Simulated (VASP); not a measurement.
Method: LDA (Ceperley-Alder, Perdew-Zunger), VASP's LDA PAW potentials (set 64) (plane waves; VASP 6.6.1).

A VASP calculation is set up with these files.

File POSCAR:
```
Na2S
1
    0.0000000000     3.1833606371     3.1833606371
    3.1833606371     0.0000000000     3.1833606371
    3.1833606371     3.1833606371     0.0000000000
Na S
2 1
Direct
  0.2500000000   0.2500000000   0.2500000000
  0.7500000000   0.7500000000   0.7500000000
  0.0000000000   0.0000000000   1.0000000000
```

INCAR:
```
ALGO  =  Normal
CSHIFT  =  0.1
EDIFF  =  1E-7
ENCUT  =  400
ISMEAR  =  0
LASPH  =  .TRUE.
LCHARG  =  .FALSE.
LOPTICS  =  .TRUE.
LREAL  =  .FALSE.
LWAVE  =  .FALSE.
NBANDS  =  42
NEDOS  =  1001
NELM  =  100
PREC  =  Accurate
SIGMA  =  0.01
SYSTEM  =  Na2S
```

KPOINTS:
```
Automatic mesh
0
Gamma
8 8 8
0 0 0
```

POTCAR, in this order: Na_pv S (LDA.64 set). Program: vasp_std.

Output of the run:

File OSZICAR:
```
       N       E                     dE             d eps       ncg     rms          rms(c)
DAV:   1     0.177110705846E+03    0.17711E+03   -0.66226E+03  2486   0.421E+02
DAV:   2     0.403003939349E+01   -0.17308E+03   -0.15898E+03  2524   0.170E+02
DAV:   3    -0.114854048198E+02   -0.15515E+02   -0.15282E+02  2938   0.473E+01
DAV:   4    -0.117397487314E+02   -0.25434E+00   -0.25406E+00  2912   0.648E+00
DAV:   5    -0.117414458147E+02   -0.16971E-02   -0.16969E-02  2950   0.524E-01    0.369E+00
DAV:   6    -0.109852633823E+02    0.75618E+00   -0.59359E-01  3816   0.237E+00    0.295E+00
DAV:   7    -0.109203391504E+02    0.64924E-01   -0.13207E-01  3036   0.837E-01    0.179E+00
DAV:   8    -0.109105234347E+02    0.98157E-02   -0.11188E-02  2736   0.396E-01    0.346E-01
DAV:   9    -0.109102227152E+02    0.30072E-03   -0.15483E-03  3580   0.158E-01    0.174E-01
DAV:  10    -0.109103691180E+02   -0.14640E-03   -0.15427E-04  2692   0.345E-02    0.127E-01
DAV:  11    -0.109103603447E+02    0.87733E-05   -0.52918E-05  3046   0.313E-02    0.388E-02
DAV:  12    -0.109103596414E+02    0.70330E-06   -0.39223E-06  2734   0.507E-03    0.201E-02
DAV:  13    -0.109103597390E+02   -0.97560E-07   -0.22227E-07  3104   0.163E-03
   1 F= -.10910360E+02 E0= -.10910360E+02  d E =-.182567E-32
 imaginary and real dielectric function
```

File OUTCAR:
```
------------------------ aborting loop because EDIFF is reached ----------------------------------------
  FORCE on cell =-STRESS in cart. coord.  units (eV):
  Direction    XX          YY          ZZ          XY          YZ          ZX
  --------------------------------------------------------------------------------------
  Total        0.0364452      0.0364452      0.0364452      0.0000000      0.0000000      0.0000000
  in kB        0.9050299      0.9050299      0.9050299      0.0000000      0.0000000      0.0000000
  external PRESSURE =       0.9050299 kB  Pullay stress =       0.0000000 kB
  volume of cell :       64.52
      direct lattice vectors                 reciprocal lattice vectors
     0.000000000  3.183360637  3.183360637    -0.157066716  0.157066716  0.157066716
     3.183360637  0.000000000  3.183360637     0.157066716 -0.157066716  0.157066716
     3.183360637  3.183360637  0.000000000     0.157066716  0.157066716 -0.157066716
 POSITION                                       TOTAL-FORCE (eV/Angst)
 -----------------------------------------------------------------------------------
      1.59168      1.59168      1.59168        -0.000000     -0.000000     -0.000000
      4.77504      4.77504      4.77504         0.000000      0.000000      0.000000
      0.00000      0.00000      0.00000         0.000000     -0.000000     -0.000000
 -----------------------------------------------------------------------------------
    total drift:                                0.000000     -0.000000      0.000000
  FREE ENERGIE OF THE ION-ELECTRON SYSTEM (eV)
  ---------------------------------------------------
  free  energy   TOTEN  =       -10.9103597390 eV

  energy  without entropy=      -10.9103597390  energy(sigma->0) =      -10.91035974

 plasma frequency squared (from intraband transitions) (eV^2)
  --------------------------------------------------------------------------------------
       0.000      -0.000       0.000
      -0.000       0.000      -0.000
       0.000      -0.000       0.000

 plasma frequency squared (from interband transitions, int dw w eps(2)(w)) (eV^2)
  --------------------------------------------------------------------------------------
     212.496       0.000      -0.000       0.000      -0.000       0.000
      -0.000      -0.000     212.496       0.000      -0.000      -0.000
      -0.000      -0.000      -0.000       0.000     212.496       0.000
```
(Selected blocks of OUTCAR.)

The dielectric response may not be converged in the k-mesh; for small gaps it tends to come out too large.

The compound is Na2S in the antifluorite structure. It was relaxed first, which changed the volume by -8 %.
